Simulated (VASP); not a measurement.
```yaml
crystal:
  lattice:
    - [0.00000, 3.09620, 3.09620]
    - [3.09620, 0.00000, 3.09620]
    - [3.09620, 3.09620, 0.00000]
  atoms:
    - { symbol: Hg, position: [0.00000, 0.00000, 0.00000] }
    - { symbol: Se, position: [0.25000, 0.25000, 0.25000] }
```

Calculation: r2SCAN meta-GGA, VASP's PBE PAW potentials (set 64) (plane waves; VASP). Numerical set-up: 520 eV cut-off, 11×11×11 Γ-centred mesh, tetrahedra with Blöchl corrections, potentials Hg Se.

Unless said otherwise, spin-orbit coupling is left out, though it shifts the bands of the heavy elements here.

Question: What does the run give for the energy per atom (σ→0), band gap (over mesh and band path) with the smallest direct gap where there is one?

Answer: 
| Item | Result |
|---|---|
| band gap (over mesh and band path) | none (metal, semimetal or under 0.01 eV) |
| energy per atom (σ→0) | -32.075 eV/atom |

Total energies compare only between runs with the same potentials, cut-off and functional.

The compound is HgSe in the zinc blende structure. It was relaxed first, which changed the volume by +6 %.
